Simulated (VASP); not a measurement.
A convergence study with VASP on Hf (hcp): one setting is varied, all else stays as given below, so the limit is that of these other settings. Each run relaxes cell and ions from the cell shown. The basis is that of the starting cell, so low cut-offs carry a Pulay error.

```
Hf
1.0
    1.59500    -2.76262     0.00000
    1.59500     2.76262     0.00000
    0.00000     0.00000     5.05000
Hf
2
Direct
  0.33333   0.66667   0.25000
  0.66667   0.33333   0.75000
```

Method: LDA (Ceperley-Alder, Perdew-Zunger), VASP's LDA PAW potentials (set 64) (plane waves; VASP). The tightest run used: 700 eV cut-off, 11×11×6 Γ-centred mesh, first-order Methfessel-Paxton smearing of 0.10 eV, potentials Hf_pv.

Question: The settings run are ENCUT = 150; ENCUT = 200; ENCUT = 250; ENCUT = 300; ENCUT = 350; ENCUT = 400; ENCUT = 450; ENCUT = 500; ENCUT = 550; ENCUT = 600; ENCUT = 650; ENCUT = 700. From which on does the relaxed volume stay within 0.1 Å³/atom of the tightest run?

Answer: From ENCUT = 250 on: it is off by 0.095 there and by no more than 0.1 in any finer run, while ENCUT = 200 is off by 0.275.
```json
[
 {"setting": "ENCUT = 150", "relaxed volume (Å³/atom)": "18.476", "E (eV/atom)": "-10.9814", "plane waves": "196", "difference judged (Å³/atom)": "2.334"},
 {"setting": "ENCUT = 200", "relaxed volume (Å³/atom)": "20.536", "E (eV/atom)": "-10.6925", "plane waves": "300", "difference judged (Å³/atom)": "0.275"},
 {"setting": "ENCUT = 250", "relaxed volume (Å³/atom)": "20.716", "E (eV/atom)": "-10.6961", "plane waves": "414", "difference judged (Å³/atom)": "0.095"},
 {"setting": "ENCUT = 300", "relaxed volume (Å³/atom)": "20.772", "E (eV/atom)": "-10.6952", "plane waves": "538", "difference judged (Å³/atom)": "0.039"},
 {"setting": "ENCUT = 350", "relaxed volume (Å³/atom)": "20.796", "E (eV/atom)": "-10.6941", "plane waves": "683", "difference judged (Å³/atom)": "0.015"},
 {"setting": "ENCUT = 400", "relaxed volume (Å³/atom)": "20.797", "E (eV/atom)": "-10.6943", "plane waves": "825", "difference judged (Å³/atom)": "0.013"},
 {"setting": "ENCUT = 450", "relaxed volume (Å³/atom)": "20.803", "E (eV/atom)": "-10.6943", "plane waves": "994", "difference judged (Å³/atom)": "0.008"},
 {"setting": "ENCUT = 500", "relaxed volume (Å³/atom)": "20.807", "E (eV/atom)": "-10.6941", "plane waves": "1148", "difference judged (Å³/atom)": "0.003"},
 {"setting": "ENCUT = 550", "relaxed volume (Å³/atom)": "20.808", "E (eV/atom)": "-10.6940", "plane waves": "1319", "difference judged (Å³/atom)": "0.003"},
 {"setting": "ENCUT = 600", "relaxed volume (Å³/atom)": "20.808", "E (eV/atom)": "-10.6941", "plane waves": "1508", "difference judged (Å³/atom)": "0.003"},
 {"setting": "ENCUT = 650", "relaxed volume (Å³/atom)": "20.809", "E (eV/atom)": "-10.6941", "plane waves": "1713", "difference judged (Å³/atom)": "0.002"},
 {"setting": "ENCUT = 700", "relaxed volume (Å³/atom)": "20.811", "E (eV/atom)": "-10.6941", "plane waves": "1892", "difference judged (Å³/atom)": "0.000"}
]
```

The compound is Hf in the hcp structure.
